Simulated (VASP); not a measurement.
Output of a VASP run:

OSZICAR:
```
       N       E                     dE             d eps       ncg     rms          rms(c)
DAV:   1     0.166954860091E+03    0.16695E+03   -0.10579E+04  1735   0.170E+03
DAV:   2     0.288951791412E+00   -0.16667E+03   -0.16436E+03  1920   0.371E+02
DAV:   3    -0.102172836582E+02   -0.10506E+02   -0.10350E+02  2968   0.942E+01
DAV:   4    -0.105760301739E+02   -0.35875E+00   -0.35861E+00  1979   0.130E+01
DAV:   5    -0.105955644171E+02   -0.19534E-01   -0.19533E-01  2798   0.281E+00    0.115E+01
DAV:   6    -0.989167715732E+01    0.70389E+00   -0.25156E+00  2121   0.310E+01    0.402E+00
DAV:   7    -0.983221218391E+01    0.59465E-01   -0.10103E+00  2398   0.196E+01    0.209E+00
DAV:   8    -0.979096841120E+01    0.41244E-01   -0.22997E-01  1888   0.118E+01    0.746E-01
DAV:   9    -0.979350826434E+01   -0.25399E-02   -0.30920E-02  2560   0.224E+00    0.287E-01
DAV:  10    -0.979276807652E+01    0.74019E-03   -0.32733E-03  2102   0.578E-01    0.381E-02
DAV:  11    -0.979277794853E+01   -0.98720E-05   -0.23519E-04  2793   0.144E-01    0.176E-02
DAV:  12    -0.979277852411E+01   -0.57559E-06   -0.67791E-06  2071   0.394E-02
   1 F= -.97927785E+01 E0= -.97920753E+01  d E =-.210980E-02
```

OUTCAR:
```
------------------------ aborting loop because EDIFF is reached ----------------------------------------
  FORCE on cell =-STRESS in cart. coord.  units (eV):
  Direction    XX          YY          ZZ          XY          YZ          ZX
  --------------------------------------------------------------------------------------
  Total        0.2118280      0.2118280      0.2118280      0.0000000     -0.0000000      0.0000000
  in kB        9.8622940      9.8622940      9.8622940      0.0000000     -0.0000000      0.0000000
  external PRESSURE =       9.8622940 kB  Pullay stress =       0.0000000 kB
  volume of cell :       34.41
      direct lattice vectors                 reciprocal lattice vectors
     3.252660000  0.000000000  0.000000000     0.307440679  0.000000000  0.000000000
     0.000000000  3.252660000  0.000000000     0.000000000  0.307440679  0.000000000
     0.000000000  0.000000000  3.252660000     0.000000000  0.000000000  0.307440679
 POSITION                                       TOTAL-FORCE (eV/Angst)
 -----------------------------------------------------------------------------------
      1.62633      1.62633      1.62633         0.000000      0.000000      0.000000
      0.00000      0.00000      0.00000         0.000000      0.000000      0.000000
 -----------------------------------------------------------------------------------
    total drift:                                0.000000      0.000000     -0.000000
  FREE ENERGIE OF THE ION-ELECTRON SYSTEM (eV)
  ---------------------------------------------------
  free  energy   TOTEN  =        -9.7927785241 eV

  energy  without entropy=       -9.7906687256  energy(sigma->0) =       -9.79207526

 total charge

# of ion       s       p       d       tot
------------------------------------------
    1        2.212   5.963   1.605   9.780
    2        0.519   0.333   9.391  10.244
--------------------------------------------------
tot          2.732   6.296  10.996  20.024
```
(Selected blocks of OUTCAR.)

**POSCAR**
```
ZrCu
1
    3.2526600000     0.0000000000     0.0000000000
    0.0000000000     3.2526600000     0.0000000000
    0.0000000000     0.0000000000     3.2526600000
Zr Cu
1 1
Direct
  0.5000000000   0.5000000000   0.5000000000
  0.0000000000   0.0000000000   0.0000000000
```

Question: Write an INCAR and KPOINTS that could have produced this output.

Answer: Several could match; the one computed here: the input of the run itself, PBE GGA + U (Dudarev), plane waves, VASP's PBE PAW potentials (set 64).

INCAR:
```
ALGO  =  Normal
EDIFF  =  1E-6
ENCUT  =  400
GGA  =  PE
ISIF  =  2
ISMEAR  =  1
LASPH  =  .TRUE.
LCHARG  =  .FALSE.
LDAU  =  .TRUE.
LDAUJ  =  0 0
LDAUL  =  -1 2
LDAUPRINT  =  1
LDAUTYPE  =  2
LDAUU  =  0 8.0
LMAXMIX  =  4
LORBIT  =  10
LREAL  =  .FALSE.
LWAVE  =  .FALSE.
NELM  =  100
PREC  =  Accurate
SIGMA  =  0.1
SYSTEM  =  ZrCu
```

KPOINTS:
```
Automatic
0
G
 10 10 10
```

POTCAR, in this order: Zr_sv Cu (PBE.64 set). Program: vasp_std.

The structure comes from a computed database's ZrCu entry (Pm-3m); how it stands against other phases isn't given here. The cell was not relaxed at this level. The run is one of a series of settings (LDAU = .TRUE., LDAUJ = 0 0, LDAUL = -1 2, LDAUTYPE = 2, LDAUU = 0 8.0 against the base run), some of them coarse on purpose. The electron count is odd and the run is not spin-polarised, which forces a metal.
